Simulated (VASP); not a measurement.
# CrSBr (Pmmn): band edges, masses and strain, part 2 of 3

Aim: the gap of CrSBr, the masses at its band edges and their response to strain. The start is a computed cell from the Materials Project.

VASP 6.6.1; LDA, spin-polarised from a ferromagnetic start; plane waves and PAW (Cr_pv, S, Br).

Still holding for the runs below: The magnetic state follows from one typed start and may not be the lowest.

So far, least gap on mesh and path (eV): step 3 (bands on a dense mesh) 0.120; step 4 (k-mesh 8×6×4, points per path segment 16) 0.120.

## (6) Bands of the strained cell, strain hydrostatic -0.5 %

The gap is read at the strained, relaxed geometry.

Contents of INCAR:

```
SYSTEM = CrSBr
PREC = Accurate
ENCUT = 400
EDIFF = 1E-06
NELM = 100
ISMEAR = 0
SIGMA = 0.02
LREAL = .FALSE.
ALGO = Normal
GGA = CA
NBANDS = 44
ISPIN = 2
MAGMOM = 3 3 0 0 0 0
LMAXMIX = 4
LORBIT = 11
LWAVE = .FALSE.
LCHARG = .FALSE.
KPAR = 4
ISIF = 2
```

Contents of POSCAR:

```
CrSBr
1.0
    3.5227537200      0.0000000000      0.0000000000
    0.0000000000      4.7316946400      0.0000000000
    0.0000000000      0.0000000000      8.3520717900
Cr S Br
2 2 2
Direct
    0.5000000000      0.0000000000      0.8819971826
    0.0000000000      0.5000000000      0.1180028174
    0.5000000000      0.5000000000      0.9331355684
    0.0000000000      0.0000000000      0.0668644316
    0.0000000000      0.0000000000      0.6731920807
    0.5000000000      0.5000000000      0.3268079193
```

Contents of KPOINTS:

```
Automatic mesh
0
Gamma
8 6 4
0 0 0
```

Contents of KPOINTS_OPT:

```
Line mode
16
Line-mode
Reciprocal
  0.00000000   0.00000000   0.00000000 GAMMA
  0.50000000   0.00000000   0.00000000 X

  0.50000000   0.00000000   0.00000000 X
  0.50000000   0.50000000   0.00000000 S

  0.50000000   0.50000000   0.00000000 S
  0.00000000   0.50000000   0.00000000 Y

  0.00000000   0.50000000   0.00000000 Y
  0.00000000   0.00000000   0.00000000 GAMMA

  0.00000000   0.00000000   0.00000000 GAMMA
  0.00000000   0.00000000   0.50000000 Z

  0.00000000   0.00000000   0.50000000 Z
  0.50000000   0.00000000   0.50000000 U

  0.50000000   0.00000000   0.50000000 U
  0.50000000   0.50000000   0.50000000 R

  0.50000000   0.50000000   0.50000000 R
  0.00000000   0.50000000   0.50000000 T

  0.00000000   0.50000000   0.50000000 T
  0.00000000   0.00000000   0.50000000 Z

  0.00000000   0.50000000   0.00000000 Y
  0.00000000   0.50000000   0.50000000 T

  0.50000000   0.00000000   0.50000000 U
  0.50000000   0.00000000   0.00000000 X

  0.50000000   0.50000000   0.00000000 S
  0.50000000   0.50000000   0.50000000 R
```

Potentials, in the order of the species: Cr_pv, S and Br (LDA family, release 64).

On the command line:

```
> mpirun -np 4 vasp_std
```

Run time: 2.1 min. Hardware: 4 MPI ranks of Intel Xeon 6975P-C (Granite Rapids), shared host; peak memory 2.7 GiB.

Numbers from this step:

- SCF cycles: 15
- bands: 44
- Fermi energy: 3.300 eV
- pressure: -3.075 GPa
- least gap on mesh and path: 0.1268 eV
- least direct gap on mesh and path: 0.1270 eV

Spin up. The electronic bands at the labelled points (eV, zero at the valence-band top; v1 is the highest filled band, c1 the lowest empty one):

```
          point     v4     v3     v2     v1    c1    c2    c3    c4
              Γ  -1.08  -1.04  -0.38  -0.17  0.24  0.29  1.70  1.86
0.47 of the way  -0.71  -0.69  -0.39  -0.35  0.24  0.25  1.23  1.24
              X  -0.94  -0.94  -0.54  -0.54  0.19  0.19  1.62  1.62
0.47 of the way  -0.91  -0.91  -0.66  -0.66  1.23  1.23  1.69  1.69
              S  -0.90  -0.90  -0.57  -0.57  1.79  1.79  2.26  2.26
0.53 of the way  -0.71  -0.71  -0.51  -0.51  1.35  1.35  2.34  2.34
              Y  -0.70  -0.70  -0.46  -0.46  2.01  2.01  2.19  2.19
0.47 of the way  -0.91  -0.76  -0.64  -0.62  1.23  1.83  1.96  1.98
              Γ  -1.08  -1.04  -0.38  -0.17  0.24  0.29  1.70  1.86
0.47 of the way  -1.08  -1.08  -0.48  -0.08  0.16  0.37  1.73  1.85
              Z  -1.11  -1.08  -0.56   0.00  0.13  0.40  1.80  1.81
0.47 of the way  -0.74  -0.51  -0.48  -0.29  0.24  0.29  0.85  1.23
              U  -0.94  -0.94  -0.53  -0.53  0.20  0.20  1.61  1.61
0.53 of the way  -0.91  -0.91  -0.67  -0.67  1.35  1.35  1.73  1.73
              R  -0.91  -0.91  -0.62  -0.62  1.69  1.69  2.18  2.18
0.53 of the way  -0.62  -0.62  -0.44  -0.44  1.40  1.40  2.37  2.37
              T  -0.71  -0.71  -0.55  -0.55  2.00  2.00  2.10  2.10
0.53 of the way  -0.84  -0.84  -0.74  -0.64  0.99  1.86  1.92  1.93
              Z  -1.11  -1.08  -0.56   0.00  0.13  0.40  1.80  1.81
      jump to Y  -0.70  -0.70  -0.46  -0.46  2.01  2.01  2.19  2.19
0.47 of the way  -0.71  -0.71  -0.49  -0.49  2.01  2.01  2.15  2.15
              T  -0.71  -0.71  -0.55  -0.55  2.00  2.00  2.10  2.10
      jump to U  -0.94  -0.94  -0.53  -0.53  0.20  0.20  1.61  1.61
0.47 of the way  -0.94  -0.94  -0.53  -0.53  0.20  0.20  1.61  1.61
              X  -0.94  -0.94  -0.54  -0.54  0.19  0.19  1.62  1.62
      jump to S  -0.90  -0.90  -0.57  -0.57  1.79  1.79  2.26  2.26
```

Of the projections kept (Cr, S, Br), the largest for each band there; the rest of the weight can lie on other orbitals:

```csv
point,v4,v3,v2,v1,c1,c2,c3,c4
Γ,Cr 1.00,Cr 0.67,Cr 0.58,Cr 0.76,Cr 0.85,Cr 0.79,Cr 0.62,Cr 0.58
X,Cr 0.99,Cr 0.99,Cr 0.73,Cr 0.73,Cr 0.87,Cr 0.87,Cr 0.70,Cr 0.70
S,Cr 0.99,Cr 0.99,Cr 0.86,Cr 0.86,Cr 0.68,Cr 0.68,Cr 0.63,Cr 0.63
Y,Cr 0.80,Cr 0.80,Cr 0.84,Cr 0.84,Cr 0.61,Cr 0.61,Cr 0.64,Cr 0.64
Γ,Cr 1.00,Cr 0.67,Cr 0.58,Cr 0.76,Cr 0.85,Cr 0.79,Cr 0.62,Cr 0.58
Z,Cr 0.80,Cr 1.00,Cr 0.66,Cr 0.70,Cr 0.91,Cr 0.77,Cr 0.60,Cr 0.58
```

Spin down. The electronic bands at the labelled points (eV, zero at the valence-band top; v1 is the highest filled band, c1 the lowest empty one):

```
          point     v4     v3     v2     v1    c1    c2    c3    c4
              Γ  -2.40  -1.43  -0.95  -0.86  0.55  0.62  0.77  1.48
0.47 of the way  -2.56  -2.32  -1.94  -1.60  0.98  1.28  1.28  1.43
              X  -2.39  -2.39  -2.14  -2.14  0.89  0.89  1.38  1.38
0.47 of the way  -2.42  -2.42  -2.13  -2.13  0.64  0.64  1.56  1.56
              S  -2.83  -2.83  -2.22  -2.22  1.12  1.12  1.59  1.59
0.53 of the way  -2.39  -2.39  -2.03  -2.03  1.19  1.19  1.39  1.39
              Y  -2.06  -2.06  -1.87  -1.87  0.68  0.68  1.46  1.46
0.47 of the way  -2.31  -2.08  -1.54  -1.54  0.73  0.80  1.13  1.36
              Γ  -2.40  -1.43  -0.95  -0.86  0.55  0.62  0.77  1.48
0.47 of the way  -2.36  -1.69  -0.98  -0.89  0.55  0.64  0.77  1.48
              Z  -2.30  -2.12  -1.01  -0.93  0.55  0.66  0.76  1.48
0.47 of the way  -2.28  -2.13  -1.94  -1.69  0.88  1.22  1.28  1.44
              U  -2.38  -2.38  -2.14  -2.14  0.92  0.92  1.40  1.40
0.53 of the way  -2.55  -2.55  -2.03  -2.03  0.69  0.69  1.53  1.53
              R  -2.94  -2.94  -2.12  -2.12  1.09  1.09  1.55  1.55
0.53 of the way  -2.64  -2.64  -1.83  -1.83  1.15  1.15  1.56  1.56
              T  -2.05  -2.05  -1.36  -1.36  0.67  0.67  1.45  1.45
0.53 of the way  -2.26  -1.80  -1.49  -1.45  0.77  0.82  1.03  1.34
              Z  -2.30  -2.12  -1.01  -0.93  0.55  0.66  0.76  1.48
      jump to Y  -2.06  -2.06  -1.87  -1.87  0.68  0.68  1.46  1.46
0.47 of the way  -2.06  -2.06  -1.60  -1.60  0.68  0.68  1.46  1.46
              T  -2.05  -2.05  -1.36  -1.36  0.67  0.67  1.45  1.45
      jump to U  -2.38  -2.38  -2.14  -2.14  0.92  0.92  1.40  1.40
0.47 of the way  -2.38  -2.38  -2.14  -2.14  0.91  0.91  1.39  1.39
              X  -2.39  -2.39  -2.14  -2.14  0.89  0.89  1.38  1.38
      jump to S  -2.83  -2.83  -2.22  -2.22  1.12  1.12  1.59  1.59
```

Of the projections kept (Cr, S, Br), the largest for each band there; the rest of the weight can lie on other orbitals:

```
point       v4       v3       v2       v1       c1       c2       c3       c4
    Γ  Br 0.77  Br 0.59   S 0.51   S 0.75  Cr 1.00  Cr 0.90  Cr 0.98  Cr 1.00
    X   S 0.66   S 0.66  Br 0.85  Br 0.85  Cr 0.88  Cr 0.88  Cr 0.97  Cr 0.97
    S  Br 0.34  Br 0.34  Br 0.69  Br 0.69  Cr 0.96  Cr 0.96  Cr 0.97  Cr 0.97
    Y  Br 0.64  Br 0.64  Br 0.46  Br 0.46  Cr 0.93  Cr 0.93  Cr 0.94  Cr 0.94
    Γ  Br 0.77  Br 0.59   S 0.51   S 0.75  Cr 1.00  Cr 0.90  Cr 0.98  Cr 1.00
    Z  Br 0.76  Br 0.50   S 0.52   S 0.80  Cr 1.00  Cr 0.91  Cr 0.98  Cr 1.00
```

For the least gap on mesh and path, step 4 gave 0.120 eV; this run, with strain hydrostatic -0.5 %, gives 0.127 eV.

## (7) Strained cell, atoms relaxed, strain hydrostatic 0.5 %

INCAR, as its differences from that of step 6:

```diff
@@ -10,3 +10,3 @@
 GGA = CA
-NBANDS = 44
+NBANDS = 34
 ISPIN = 2
@@ -18,2 +18,5 @@
 KPAR = 4
+IBRION = 2
+NSW = 30
 ISIF = 2
+EDIFFG = -0.003
```

Contents of POSCAR:

```
CrSBr
1.0
    3.5581582800      0.0000000000      0.0000000000
    0.0000000000      4.7792493600      0.0000000000
    0.0000000000      0.0000000000      8.4360122100
Cr S Br
2 2 2
Direct
    0.5000000000      0.0000000000      0.8832352131
    0.0000000000      0.5000000000      0.1167647869
    0.5000000000      0.5000000000      0.9335756368
    0.0000000000      0.0000000000      0.0664243632
    0.0000000000      0.0000000000      0.6762294748
    0.5000000000      0.5000000000      0.3237705252
```

KPOINTS is that of step 6.

On the command line:

```
> mpirun -np 4 vasp_std
```

Run time: 2.3 min. Hardware: 4 MPI ranks; peak memory 1.6 GiB; 9.3 min of CPU time.

Relaxation path:

```
step  energy less that of the first step (eV)  largest force (eV/Å)
   1                                   0.0000                0.1260
   2                                  -0.0020                0.0840
   3                                  -0.0031                0.0374
   4                                  -0.0033                0.0291
   5                                  -0.0037                0.0114
   6                                  -0.0037                0.0110
   7                                  -0.0037                0.0102
   8                                  -0.0037                0.0100
   9                                  -0.0037                0.0011
```

The atoms that moved most (Å):

```csv
atom,dx,dy,dz,length
Br5,0.000,0.000,0.025,0.025
Br6,0.000,0.000,-0.025,0.025
Cr1,0.000,0.000,0.010,0.010
Cr2,0.000,0.000,-0.010,0.010
```

The relaxed structure:

```
Cr S Br
1.0
     3.55816    0.00000    0.00000
     0.00000    4.77925    0.00000
     0.00000    0.00000    8.43601
Cr S Br
2 2 2
Direct
  0.50000 0.00000 0.88448
  0.00000 0.50000 0.11552
  0.50000 0.50000 0.93396
  0.00000 0.00000 0.06604
  0.00000 0.00000 0.67915
  0.50000 0.50000 0.32085
```

The relaxation ends 0.6 meV an atom lower, with a largest force of 0.0011 eV/Å.

## (8) Bands of the strained cell, strain hydrostatic 0.5 %

INCAR, as its differences from that of step 7:

```diff
@@ -10,3 +10,3 @@
 GGA = CA
-NBANDS = 34
+NBANDS = 44
 ISPIN = 2
@@ -18,5 +18,2 @@
 KPAR = 4
-IBRION = 2
-NSW = 30
 ISIF = 2
-EDIFFG = -0.003
```

Contents of POSCAR:

```
CrSBr
1.0
    3.5581582800      0.0000000000      0.0000000000
    0.0000000000      4.7792493600      0.0000000000
    0.0000000000      0.0000000000      8.4360122100
Cr S Br
2 2 2
Direct
    0.5000000000      0.0000000000      0.8844795546
    0.0000000000      0.5000000000      0.1155204454
    0.5000000000      0.5000000000      0.9339563726
    0.0000000000      0.0000000000      0.0660436274
    0.0000000000      0.0000000000      0.6791498575
    0.5000000000      0.5000000000      0.3208501425
```

KPOINTS is that of step 7.

KPOINTS_OPT is that of step 6.

On the command line:

```
> mpirun -np 4 vasp_std
```

It took 2.1 min on 4 MPI ranks; peak memory 2.7 GiB; 8.4 min of CPU time.

Spin up. Electronic bands along the path, in eV, zero at the valence-band top; v1 is the highest filled band, c1 the lowest empty one:

| point | v4 | v3 | v2 | v1 | c1 | c2 | c3 | c4 |
| --- | --- | --- | --- | --- | --- | --- | --- | --- |
| Γ | -1.05 | -0.97 | -0.39 | -0.14 | 0.21 | 0.29 | 1.74 | 1.89 |
| 0.53 of the way | -0.69 | -0.65 | -0.43 | -0.33 | 0.18 | 0.23 | 1.25 | 1.29 |
| X | -0.95 | -0.95 | -0.49 | -0.49 | 0.17 | 0.17 | 1.61 | 1.61 |
| 0.47 of the way | -0.92 | -0.92 | -0.62 | -0.62 | 1.22 | 1.22 | 1.69 | 1.69 |
| S | -0.91 | -0.91 | -0.55 | -0.55 | 1.77 | 1.77 | 2.26 | 2.26 |
| 0.53 of the way | -0.69 | -0.69 | -0.47 | -0.47 | 1.37 | 1.37 | 2.31 | 2.31 |
| Y | -0.71 | -0.71 | -0.41 | -0.41 | 2.03 | 2.03 | 2.16 | 2.16 |
| 0.47 of the way | -0.89 | -0.79 | -0.59 | -0.58 | 1.21 | 1.86 | 1.92 | 2.00 |
| Γ | -1.05 | -0.97 | -0.39 | -0.14 | 0.21 | 0.29 | 1.74 | 1.89 |
| 0.47 of the way | -1.05 | -1.00 | -0.47 | -0.06 | 0.15 | 0.34 | 1.77 | 1.88 |
| Z | -1.05 | -1.03 | -0.54 | 0.00 | 0.11 | 0.38 | 1.82 | 1.85 |
| 0.47 of the way | -0.69 | -0.51 | -0.44 | -0.28 | 0.21 | 0.27 | 0.88 | 1.28 |
| U | -0.95 | -0.95 | -0.48 | -0.48 | 0.18 | 0.18 | 1.61 | 1.61 |
| 0.47 of the way | -0.92 | -0.92 | -0.63 | -0.63 | 1.19 | 1.19 | 1.69 | 1.69 |
| R | -0.92 | -0.92 | -0.59 | -0.59 | 1.68 | 1.68 | 2.19 | 2.19 |
| 0.47 of the way | -0.60 | -0.60 | -0.45 | -0.45 | 1.41 | 1.41 | 2.33 | 2.33 |
| T | -0.71 | -0.71 | -0.50 | -0.50 | 2.02 | 2.02 | 2.08 | 2.08 |
| 0.53 of the way | -0.86 | -0.77 | -0.69 | -0.62 | 0.98 | 1.87 | 1.88 | 1.95 |
| Z | -1.05 | -1.03 | -0.54 | 0.00 | 0.11 | 0.38 | 1.82 | 1.85 |
| jump to Y | -0.71 | -0.71 | -0.41 | -0.41 | 2.03 | 2.03 | 2.16 | 2.16 |
| 0.53 of the way | -0.71 | -0.71 | -0.45 | -0.45 | 2.02 | 2.02 | 2.11 | 2.11 |
| T | -0.71 | -0.71 | -0.50 | -0.50 | 2.02 | 2.02 | 2.08 | 2.08 |
| jump to U | -0.95 | -0.95 | -0.48 | -0.48 | 0.18 | 0.18 | 1.61 | 1.61 |
| 0.47 of the way | -0.95 | -0.95 | -0.48 | -0.48 | 0.18 | 0.18 | 1.61 | 1.61 |
| X | -0.95 | -0.95 | -0.49 | -0.49 | 0.17 | 0.17 | 1.61 | 1.61 |
| jump to S | -0.91 | -0.91 | -0.55 | -0.55 | 1.77 | 1.77 | 2.26 | 2.26 |

Of the projections kept (Cr, S, Br), the largest for each band there; the rest of the weight can lie on other orbitals:

| point | v4 | v3 | v2 | v1 | c1 | c2 | c3 | c4 |
| --- | --- | --- | --- | --- | --- | --- | --- | --- |
| Γ | Cr 1.00 | Cr 0.67 | Cr 0.60 | Cr 0.75 | Cr 0.85 | Cr 0.79 | Cr 0.62 | Cr 0.58 |
| X | Cr 0.99 | Cr 0.99 | Cr 0.73 | Cr 0.73 | Cr 0.87 | Cr 0.87 | Cr 0.69 | Cr 0.69 |
| S | Cr 0.99 | Cr 0.99 | Cr 0.86 | Cr 0.86 | Cr 0.68 | Cr 0.68 | Cr 0.63 | Cr 0.63 |
| Y | Cr 0.81 | Cr 0.81 | Cr 0.84 | Cr 0.84 | Cr 0.61 | Cr 0.61 | Cr 0.65 | Cr 0.65 |
| Γ | Cr 1.00 | Cr 0.67 | Cr 0.60 | Cr 0.75 | Cr 0.85 | Cr 0.79 | Cr 0.62 | Cr 0.58 |
| Z | Cr 1.00 | Cr 0.79 | Cr 0.66 | Cr 0.70 | Cr 0.91 | Cr 0.77 | Cr 0.61 | Cr 0.58 |

Spin up: On this path the gap is direct, 0.11 eV, with the valence top at Z and the conduction bottom at Z.

## (9) Strained cell, atoms relaxed, strain along x -0.5 %

INCAR, as its differences from that of step 8:

```diff
@@ -10,3 +10,3 @@
 GGA = CA
-NBANDS = 44
+NBANDS = 34
 ISPIN = 2
@@ -18,2 +18,5 @@
 KPAR = 4
+IBRION = 2
+NSW = 30
 ISIF = 2
+EDIFFG = -0.003
```

Contents of POSCAR:

```
CrSBr
1.0
    3.5227537200      0.0000000000      0.0000000000
    0.0000000000      4.7554720000      0.0000000000
    0.0000000000      0.0000000000      8.3940420000
Cr S Br
2 2 2
Direct
    0.5000000000      0.0000000000      0.8832352131
    0.0000000000      0.5000000000      0.1167647869
    0.5000000000      0.5000000000      0.9335756368
    0.0000000000      0.0000000000      0.0664243632
    0.0000000000      0.0000000000      0.6762294748
    0.5000000000      0.5000000000      0.3237705252
```

KPOINTS is that of step 8.

On the command line:

```
> mpirun -np 4 vasp_std
```

Elapsed: 1.8 min, on 4 MPI ranks; peak memory 1.5 GiB.

The steps of the relaxation:

```
step  energy less that of the first step (eV)  largest force (eV/Å)
   1                                   0.0000                0.0520
   2                                  -0.0003                0.0295
   3                                  -0.0005                0.0156
   4                                  -0.0005                0.0064
   5                                  -0.0005                0.0091
   6                                  -0.0005                0.0058
   7                                  -0.0005                0.0023
```

Final coordinates:

```cif
data_structure
_symmetry_space_group_name_H-M 'P 1'
_symmetry_Int_Tables_number 1
_cell_length_a 3.5228
_cell_length_b 4.7555
_cell_length_c 8.3940
_cell_angle_alpha 90.000
_cell_angle_beta 90.000
_cell_angle_gamma 90.000
_cell_volume 140.62
loop_
_atom_site_label
_atom_site_type_symbol
_atom_site_fract_x
_atom_site_fract_y
_atom_site_fract_z
_atom_site_occupancy
Cr1 Cr 0.50000 0.00000 0.88302 1
Cr2 Cr 0.00000 0.50000 0.11698 1
S3 S 0.50000 0.50000 0.93319 1
S4 S 0.00000 0.00000 0.06681 1
Br5 Br 0.00000 0.00000 0.67532 1
Br6 Br 0.50000 0.50000 0.32468 1
```

From the first step to the last the energy fell by 0.001 eV, and the largest move was 0.008 Å (Br6 and 1 other atom alike).

## (10) Bands of the strained cell, strain along x -0.5 %

INCAR, as its differences from that of step 9:

```diff
@@ -10,3 +10,3 @@
 GGA = CA
-NBANDS = 34
+NBANDS = 44
 ISPIN = 2
@@ -18,5 +18,2 @@
 KPAR = 4
-IBRION = 2
-NSW = 30
 ISIF = 2
-EDIFFG = -0.003
```

Contents of POSCAR:

```
CrSBr
1.0
    3.5227537200      0.0000000000      0.0000000000
    0.0000000000      4.7554720000      0.0000000000
    0.0000000000      0.0000000000      8.3940420000
Cr S Br
2 2 2
Direct
    0.5000000000      0.0000000000      0.8830177098
    0.0000000000      0.5000000000      0.1169822902
    0.5000000000      0.5000000000      0.9331882099
    0.0000000000      0.0000000000      0.0668117901
    0.0000000000      0.0000000000      0.6753214659
    0.5000000000      0.5000000000      0.3246785341
```

KPOINTS is that of step 9.

KPOINTS_OPT is that of step 8.

On the command line:

```
> mpirun -np 4 vasp_std
```

Run time: 2.1 min. Hardware: 4 MPI ranks; peak memory 2.7 GiB; 8.4 min of CPU time.

Spin up. Electronic bands along the path, in eV, zero at the valence-band top; v1 is the highest filled band, c1 the lowest empty one:

```csv
point,v4,v3,v2,v1,c1,c2,c3,c4
Γ,-1.06,-1.02,-0.40,-0.16,0.22,0.28,1.73,1.88
0.47 of the way,-0.69,-0.68,-0.38,-0.35,0.22,0.24,1.25,1.26
X,-0.93,-0.93,-0.52,-0.52,0.18,0.18,1.64,1.64
0.53 of the way,-0.89,-0.89,-0.63,-0.63,1.41,1.41,1.73,1.73
S,-0.89,-0.89,-0.56,-0.56,1.80,1.80,2.25,2.25
0.53 of the way,-0.70,-0.70,-0.49,-0.49,1.37,1.37,2.33,2.33
Y,-0.70,-0.70,-0.44,-0.44,2.03,2.03,2.19,2.19
0.47 of the way,-0.90,-0.76,-0.63,-0.60,1.22,1.85,1.94,2.00
Γ,-1.06,-1.02,-0.40,-0.16,0.22,0.28,1.73,1.88
0.47 of the way,-1.06,-1.06,-0.49,-0.07,0.15,0.34,1.76,1.87
Z,-1.09,-1.06,-0.56,0.00,0.12,0.38,1.82,1.84
0.47 of the way,-0.72,-0.50,-0.47,-0.29,0.22,0.28,0.87,1.26
U,-0.93,-0.93,-0.51,-0.51,0.19,0.19,1.63,1.63
0.53 of the way,-0.90,-0.90,-0.65,-0.65,1.36,1.36,1.74,1.74
R,-0.89,-0.89,-0.61,-0.61,1.71,1.71,2.18,2.18
0.53 of the way,-0.61,-0.61,-0.43,-0.43,1.41,1.41,2.36,2.36
T,-0.70,-0.70,-0.53,-0.53,2.02,2.02,2.10,2.10
0.47 of the way,-0.79,-0.79,-0.70,-0.68,1.13,1.90,1.96,2.08
Z,-1.09,-1.06,-0.56,0.00,0.12,0.38,1.82,1.84
jump to Y,-0.70,-0.70,-0.44,-0.44,2.03,2.03,2.19,2.19
0.53 of the way,-0.70,-0.70,-0.49,-0.49,2.02,2.02,2.14,2.14
T,-0.70,-0.70,-0.53,-0.53,2.02,2.02,2.10,2.10
jump to U,-0.93,-0.93,-0.51,-0.51,0.19,0.19,1.63,1.63
0.47 of the way,-0.93,-0.93,-0.51,-0.51,0.19,0.19,1.64,1.64
X,-0.93,-0.93,-0.52,-0.52,0.18,0.18,1.64,1.64
jump to S,-0.89,-0.89,-0.56,-0.56,1.80,1.80,2.25,2.25
```

Of the projections kept (Cr, S, Br), the largest for each band there; the rest of the weight can lie on other orbitals:

| point | v4 | v3 | v2 | v1 | c1 | c2 | c3 | c4 |
| --- | --- | --- | --- | --- | --- | --- | --- | --- |
| Γ | Cr 1.00 | Cr 0.67 | Cr 0.59 | Cr 0.75 | Cr 0.85 | Cr 0.79 | Cr 0.62 | Cr 0.58 |
| X | Cr 0.99 | Cr 0.99 | Cr 0.73 | Cr 0.73 | Cr 0.87 | Cr 0.87 | Cr 0.70 | Cr 0.70 |
| S | Cr 0.99 | Cr 0.99 | Cr 0.86 | Cr 0.86 | Cr 0.68 | Cr 0.68 | Cr 0.63 | Cr 0.63 |
| Y | Cr 0.80 | Cr 0.80 | Cr 0.84 | Cr 0.84 | Cr 0.61 | Cr 0.61 | Cr 0.65 | Cr 0.65 |
| Γ | Cr 1.00 | Cr 0.67 | Cr 0.59 | Cr 0.75 | Cr 0.85 | Cr 0.79 | Cr 0.62 | Cr 0.58 |
| Z | Cr 0.79 | Cr 1.00 | Cr 0.67 | Cr 0.70 | Cr 0.91 | Cr 0.77 | Cr 0.60 | Cr 0.58 |

Between step 4 and this run (strain along x -0.5 %) the value for the least gap on mesh and path moves from 0.120 eV to 0.118 eV.

## (11) Strained cell, atoms relaxed, strain along x 0.5 %

INCAR, as its differences from that of step 10:

```diff
@@ -10,3 +10,3 @@
 GGA = CA
-NBANDS = 44
+NBANDS = 34
 ISPIN = 2
@@ -18,2 +18,5 @@
 KPAR = 4
+IBRION = 2
+NSW = 30
 ISIF = 2
+EDIFFG = -0.003
```

Contents of POSCAR:

```
CrSBr
1.0
    3.5581582800      0.0000000000      0.0000000000
    0.0000000000      4.7554720000      0.0000000000
    0.0000000000      0.0000000000      8.3940420000
Cr S Br
2 2 2
Direct
    0.5000000000      0.0000000000      0.8832352131
    0.0000000000      0.5000000000      0.1167647869
    0.5000000000      0.5000000000      0.9335756368
    0.0000000000      0.0000000000      0.0664243632
    0.0000000000      0.0000000000      0.6762294748
    0.5000000000      0.5000000000      0.3237705252
```

KPOINTS is that of step 10.

On the command line:

```
> mpirun -np 4 vasp_std
```

Wall time 1.9 min (4 MPI ranks); peak memory 1.5 GiB; 7.4 min of CPU time.

Relaxation path:

```csv
step,energy less that of the first step (eV),largest force (eV/Å)
1,0.0000,0.0436
2,-0.0002,0.0250
3,-0.0003,0.0115
4,-0.0003,0.0117
5,-0.0004,0.0057
6,-0.0004,0.0078
7,-0.0004,0.0044
8,-0.0004,0.0010
```

Final coordinates:

```xyz
6
Lattice="3.5582 0.0000 0.0000 0.0000 4.7555 0.0000 0.0000 0.0000 8.3940" Properties=species:S:1:pos:R:3 pbc="T T T"
Cr    1.7791    0.0000    7.4159
Cr    0.0000    2.3777    0.9782
S     1.7791    2.3777    7.8389
S     0.0000    0.0000    0.5551
Br    0.0000    0.0000    5.6832
Br    1.7791    2.3777    2.7109
```

From the first step to the last the energy fell by 0.000 eV, and the largest move was 0.007 Å (Br5 and 1 other atom alike).

[end of part 2 of 3]

[Lines on the potential files, build, host, timing and source positions are cut from VASP's logs without a mark.]

[Logs are printed without paths, hosts, clocks, repeated set-up lines and the standing remarks that a program may print on its own settings, such as how far it seeks lower states.]

[Hosts, paths, dates, database ids (printed as entryN), source tags and the programs' standing remarks are cut or masked in the printed files.]

[In band tables of VASP the shares of atoms and orbitals are scaled to a sum of 1 inside the atoms' spheres.]

[Gaps and slopes under strain along one axis are those of the sampled path and mesh points; where strain splits equal valleys, another of them can be the edge.]
